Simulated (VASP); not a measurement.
# LuBP2 (CuAu-ordered zincblende type (invented)) (P-4m2) in VASP: a series of runs

LuBP2 (CuAu-ordered zincblende type (invented)) is run at these levels: LDA; tasks: single point, relaxation of cell and atoms.

Program: VASP 6.6.1. These are calculated values, not measurements. Logs are shortened: lines on timing, memory, paths and dates and some standing lists are left out, and cuts for length are marked.

## (1) The cell of the first run

The structure is tetragonal, space group P-4m2 (No. 115). The conventional cell has a = 4.009 Å, b = 4.009 Å, c = 5.670 Å, α = 90.00°, β = 90.00°, γ = 90.00°. B (site symmetry -4m2) has 4 P at 2.46 Å within 3.2 Å. Within 3.2 Å of Lu (site symmetry -4m2) lie 4 P at 2.46 Å. P (site symmetry 2mm) has 2 B at 2.46 Å and 2 Lu at 2.46 Å within 3.2 Å.

## (2) Single point, LDA

Input file INCAR:

```
SYSTEM = LuBP2
ALGO = Normal
EDIFF = 1E-6
ENCUT = 520
GGA = CA
ISIF = 2
ISMEAR = 0
LASPH = .True.
LCHARG = .True.
LELF = .True.
LREAL = .False.
LVHAR = .True.
LWAVE = .False.
NBANDS = 27
NELM = 100
PREC = Accurate
SIGMA = 0.1
```

Input file KPOINTS:

```
k-points
0
Gamma
  4 4 4
  0 0 0
```

Input file POSCAR:

```
LuBP2
1.0
    4.0090000000      0.0000000000      0.0000000000
    0.0000000000      4.0090000000      0.0000000000
    0.0000000000      0.0000000000      5.6695800000
B Lu P
1 1 2
Direct
    0.0000000000      0.0000000000      0.0000000000
    0.5000000000      0.5000000000      0.5000000000
    0.0000000000      0.5000000000      0.2500000000
    0.5000000000      0.0000000000      0.7500000000
```

Potentials or basis: VASP PAW PBE potentials, release 64 (B, Lu, P).

Launch:

```
$ cat potpaw_PBE.64/B/POTCAR potpaw_PBE.64/Lu/POTCAR potpaw_PBE.64/P/POTCAR > POTCAR
$ mpirun -np 1 vasp_std > vasp.out
```

OUTCAR:

```text
SYSTEM = LuBP2
   EDIFF = 1E-6
   ENCUT = 520
   GGA = CA
   ISIF = 2
   ISMEAR = 0
   LASPH = .True.
   LREAL = .False.
   NELM = 100
   PREC = Accurate

 ion  position               nearest neighbor table
   1  0.000  0.000  0.000-   3 2.46   4 2.46   3 2.46   4 2.46
   2  0.500  0.500  0.500-   3 2.46   4 2.46   4 2.46   3 2.46
   3  0.000  0.500  0.250-   1 2.46   2 2.46   1 2.46   2 2.46
   4  0.500  0.000  0.750-   1 2.46   2 2.46   2 2.46   1 2.46

  LATTYP: Found a simple tetragonal cell.
 ALAT       =     4.0090000000
 C/A-ratio  =     1.4142130207

  Lattice vectors:

 A1 = (   4.0090000000,   0.0000000000,   0.0000000000)
 A2 = (   0.0000000000,   4.0090000000,   0.0000000000)
 A3 = (   0.0000000000,   0.0000000000,   5.6695800000)

Analysis of symmetry for initial positions (statically):
=====================================================================
 Subroutine PRICEL returns:
 Original cell was already a primitive cell.

 Routine SETGRP: Setting up the symmetry group for a
 simple tetragonal supercell.

 Subroutine GETGRP returns: Found  8 space group operations
 (whereof  8 operations were pure point group operations)
 out of a pool of 16 trial point group operations.

The static configuration has the point symmetry D_2d.

Analysis of symmetry for dynamics (positions and initial velocities):
=====================================================================
 Subroutine PRICEL returns:
 Original cell was already a primitive cell.

 Routine SETGRP: Setting up the symmetry group for a
 simple tetragonal supercell.

 Subroutine GETGRP returns: Found  8 space group operations
 (whereof  8 operations were pure point group operations)
 out of a pool of 16 trial point group operations.

The dynamic configuration has the point symmetry D_2d.

 Subroutine INISYM returns: Found  8 space group operations
 (whereof  8 operations are pure point group operations),
 and found     1 'primitive' translations

----------------------------------------------------------------------------------------

                                     Primitive cell

  volume of cell :      91.1219

  direct lattice vectors                    reciprocal lattice vectors
     4.009000000  0.000000000  0.000000000     0.249438763  0.000000000  0.000000000
     0.000000000  4.009000000  0.000000000     0.000000000  0.249438763  0.000000000
     0.000000000  0.000000000  5.669580000     0.000000000  0.000000000  0.176379908

  length of vectors
     4.009000000  4.009000000  5.669580000     0.249438763  0.249438763  0.176379908

  position of ions in fractional coordinates (direct lattice)
     0.000000000  0.000000000  0.000000000
     0.500000000  0.500000000  0.500000000
     0.000000000  0.500000000  0.250000000
     0.500000000  0.000000000  0.750000000

  ion indices of the primitive-cell ions
   primitive index   ion index
                 1           1
                 2           2
                 3           3
                 4           4

----------------------------------------------------------------------------------------

 KPOINTS: k-points

Automatic generation of k-mesh.
 Grid dimensions read from file:
 generate k-points for:    4    4    4

 Generating k-lattice:

  Cartesian coordinates                     Fractional coordinates (reciprocal lattice)
     0.062359691  0.000000000  0.000000000     0.250000000  0.000000000  0.000000000
     0.000000000  0.062359691  0.000000000     0.000000000  0.250000000  0.000000000
     0.000000000  0.000000000  0.044094977     0.000000000  0.000000000  0.250000000

  Length of vectors
     0.062359691  0.062359691  0.044094977

  Shift w.r.t. Gamma in fractional coordinates (k-lattice)
     0.000000000  0.000000000  0.000000000

 Subroutine IBZKPT returns following result:
 ===========================================

 Found     18 irreducible k-points:

 Following reciprocal coordinates:
            Coordinates               Weight
  0.000000  0.000000  0.000000      1.000000
  0.250000  0.000000  0.000000      4.000000
  0.500000  0.000000  0.000000      2.000000
  0.250000  0.250000  0.000000      4.000000
  0.500000  0.250000  0.000000      4.000000
  0.500000  0.500000  0.000000      1.000000
[... 10 lines left out ...]
  0.500000  0.250000  0.500000      4.000000
  0.500000  0.500000  0.500000      1.000000
   k-points           NKPTS =     18   k-points in BZ     NKDIM =     18   number of bands    NBANDS=     27
   number of dos      NEDOS =    301   number of ions     NIONS =      4
   total plane-waves  NPLWV =  37800
   dimension x,y,z NGX =    30 NGY =   30 NGZ =   42
   dimension x,y,z NGXF=    60 NGYF=   60 NGZF=   84
   ions per type =               1   1   2
   NGX,Y,Z   is equivalent  to a cutoff of  12.44, 12.44, 12.32 a.u.
   NGXF,Y,Z  is equivalent  to a cutoff of  24.88, 24.88, 24.63 a.u.
 SYSTEM =  LuBP2
   PREC   = accura    normal or accurate (medium, high low for compatibility)
   ISTART =      0    job   : 0-new  1-cont  2-samecut
   ICHARG =      2    charge: 1-file 2-atom 10-const
   ISPIN  =      1    spin polarized calculation?
   LNONCOLLINEAR =      F non collinear calculations
   LSORBIT =      F    spin-orbit coupling
   LASPH  =      T    aspherical Exc in radial PAW
   ENCUT  =  520.0 eV  38.22 Ry    6.18 a.u.   7.45  7.45 10.54*2*pi/ulx,y,z
   NELM   =    100;   NELMIN=  2; NELMDL= -5     # of ELM steps
   EDIFF  = 0.1E-05   stopping-criterion for ELM
   LREAL  =      F    real-space projection
   EDIFFG = 0.1E-04   stopping-criterion for IOM
   NSW    =      0    number of steps for IOM
   IBRION =     -1    ionic relax: 0-MD 1-quasi-New 2-CG
   NFREE  =      0    steps in history (QN), initial steepest desc. (CG)
   ISIF   =      2    stress and relaxation
   ISYM   =      2    0-nonsym 1-usesym 2-fastsym
   POTIM  = 0.5000    time-step for ionic-motion
   TEBEG  =    0.0;   TEEND  =   0.0 temperature during run
   PSTRESS=    0.0 pullay stress
   NELECT =      38.0000    total number of electrons
   NUPDOWN=      -1.0000    fix difference up-down
   EMIN   =  10.00;   EMAX   =-10.00  energy-range for DOS
   EFERMI =   0.00;   METHOD = LEGACY
   ISMEAR =     0;   SIGMA  =   0.10  broadening in eV -4-tet -1-fermi 0-gaus
   EFERMI_NEDOS =   21; number of points for ismear=-14 and -15
   IALGO  =     38    algorithm
   IMIX   =      4    mixing-type and parameters
     AMIX     =   0.40;   BMIX     =  1.00
     AMIX_MAG =   1.60;   BMIX_MAG =  1.00
  volume/ion in A,a.u.               =      22.78       153.73
  Fermi-wavevector in a.u.,A,eV,Ry     =   1.223099  2.311322 20.353931  1.495972
  Thomas-Fermi vector in A             =   2.358222
   LORBIT       =      0    0 simple, 1 ext, 2 COOP (PROOUT), +10 PAW based schemes
   GGA     = CA    functional components
   LHFCALC =     F    Hartree Fock is set to
   AEXX    =    0.0000 exact exchange contribution
   IVDW    =     0    specifies the selected vdW correction
   LEPSILON=     F    determine dielectric tensor
   LRPA    =     F    only Hartree local field effects (RPA)
 non-spin polarized calculation
 Gauss-broadening in eV      SIGMA  =   0.10
  energy-cutoff  :      520.00
  volume of cell :       91.12
 maximum number of plane-waves:      2486
 NGX is ok and might be reduce to    30
   NGX = 15   NGY = 15   NGZ = 21

 number of electron      38.0000010 magnetization

 Free energy of the ion-electron system (eV)
  ---------------------------------------------------
  ext. energy  EPLUGINS =         0.00000000
  ---------------------------------------------------
  free energy    TOTEN  =       -22.44922154 eV

  energy without entropy =      -22.44664397  energy(sigma->0) =      -22.44793276

 E-fermi :   1.8424     XC(G=0):  -9.5639

 val. band max:        1.7438464167   @ k =   0.5000   0.5000   0.0000
 cond. band min:       1.8466901319   @ k =   0.0000   0.0000   0.5000
 fundamental gap:      0.1028437153
 Fermi energy:         1.8423696712

 k-point     1 :       0.0000    0.0000    0.0000
  band No.  band energies     occupation
      1     -52.7073      2.00000
      2     -23.7253      2.00000
      3     -23.7253      2.00000
      4     -23.6633      2.00000
      5      -8.6348      2.00000
      6      -6.7002      2.00000
[... 19 lines left out ...]
     26       6.5157      0.00000
     27       8.0726      0.00000

 k-point     2 :       0.2500    0.0000    0.0000
  band No.  band energies     occupation
      1     -52.7066      2.00000
      2     -23.7754      2.00000
      3     -23.7223      2.00000
      4     -23.6555      2.00000
      5      -8.2225      2.00000
      6      -6.7455      2.00000
[... 19 lines left out ...]
     26       7.1238      0.00000
     27       8.4920      0.00000

 k-point     3 :       0.5000    0.0000    0.0000
  band No.  band energies     occupation
      1     -52.7058      2.00000
      2     -23.8234      2.00000
      3     -23.7192      2.00000
      4     -23.6490      2.00000
      5      -7.3939      2.00000
      6      -7.2108      2.00000
[... 19 lines left out ...]
     26       7.2821      0.00000
     27       7.3739      0.00000

 k-point     4 :       0.2500    0.2500    0.0000
  band No.  band energies     occupation
      1     -52.7058      2.00000
      2     -23.7720      2.00000
      3     -23.7718      2.00000
      4     -23.6478      2.00000
      5      -7.8343      2.00000
      6      -6.6828      2.00000
[... 19 lines left out ...]
     26       7.1489      0.00000
     27       9.0681      0.00000
[... 336 lines left out ...]
      4     -23.6487      2.00000
      5      -7.4329      2.00000
      6      -7.1698      2.00000
[... 19 lines left out ...]
     26       7.6330      0.00000
     27       8.5003      0.00000

 k-point    17 :       0.5000    0.2500    0.5000
  band No.  band energies     occupation
      1     -52.7050      2.00000
      2     -23.8193      2.00000
      3     -23.7683      2.00000
      4     -23.6422      2.00000
      5      -7.0917      2.00000
      6      -6.8971      2.00000
[... 19 lines left out ...]
     26       6.9092      0.00000
     27       8.5789      0.00000

 k-point    18 :       0.5000    0.5000    0.5000
  band No.  band energies     occupation
      1     -52.7043      2.00000
      2     -23.8154      2.00000
      3     -23.8154      2.00000
      4     -23.6358      2.00000
      5      -6.6791      2.00000
      6      -6.6791      2.00000
[... 19 lines left out ...]
     26       6.7263      0.00000
     27       6.7263      0.00000

------------------------ aborting loop because EDIFF is reached ----------------------------------------

  FORCE on cell =-STRESS in cart. coord.  units (eV):
  Direction    XX          YY          ZZ          XY          YZ          ZX
  --------------------------------------------------------------------------------------
  -------------------------------------------------------------------------------------
  Total       -1.6354439     -1.6354439     -2.1127698      0.0000000     -0.0000000      0.0000000
  in kB      -28.7556533    -28.7556533    -37.1483702      0.0000000     -0.0000000      0.0000000
  external PRESSURE =     -31.5532256 kB  Pullay stress =       0.0000000 kB

 VOLUME and BASIS-vectors are now :
 -----------------------------------------------------------------------------
  energy-cutoff  :      520.00
  volume of cell :       91.12
      direct lattice vectors                 reciprocal lattice vectors
     4.009000000  0.000000000  0.000000000     0.249438763  0.000000000  0.000000000
     0.000000000  4.009000000  0.000000000     0.000000000  0.249438763  0.000000000
     0.000000000  0.000000000  5.669580000     0.000000000  0.000000000  0.176379908

 POSITION                                       TOTAL-FORCE (eV/Angst)
 -----------------------------------------------------------------------------------
      0.00000      0.00000      0.00000         0.000000      0.000000      0.000000
      2.00450      2.00450      2.83479         0.000000     -0.000000      0.000000
      0.00000      2.00450      1.41739         0.000000      0.000000     -4.136763
      2.00450      0.00000      4.25218         0.000000      0.000000      4.136763
 -----------------------------------------------------------------------------------
    total drift:                                0.000000      0.000000      0.000000

  FREE ENERGIE OF THE ION-ELECTRON SYSTEM (eV)
  ---------------------------------------------------
  free  energy   TOTEN  =       -22.4492215417 eV

  energy  without entropy=      -22.4466439730  energy(sigma->0) =      -22.44793276
```

It took 29 s on 1 thread of Intel Xeon Platinum 8559C (Emerald Rapids), shared host; peak memory 0.18 GiB.

What came out:

```
Free energy            : -22.4492 eV
Pressure               : -3.2 GPa
Largest force          : 4.137 eV/Å
Band gap on the k mesh : zero (band 19 reaches 1.85 eV, above the bottom of band 20 at 1.74 eV)
```

Forces in eV/Å, atoms in the order of the input:
```
B    0.000  0.000  0.000
Lu   0.000  0.000  0.000
P    0.000  0.000 -4.137
P    0.000  0.000  4.137
```

Stress tensor (GPa, compression positive):
```
-2.88  0.00  0.00
 0.00 -2.88  0.00
 0.00  0.00 -3.71
```

Caveat: the k points lie up to 0.39 Å⁻¹ apart; the PAW data sets were made with another functional, which shifts forces and pressure a little; spin-orbit coupling is left out, which moves the levels of the heavy elements.

(Continued in part 2 of 2.)
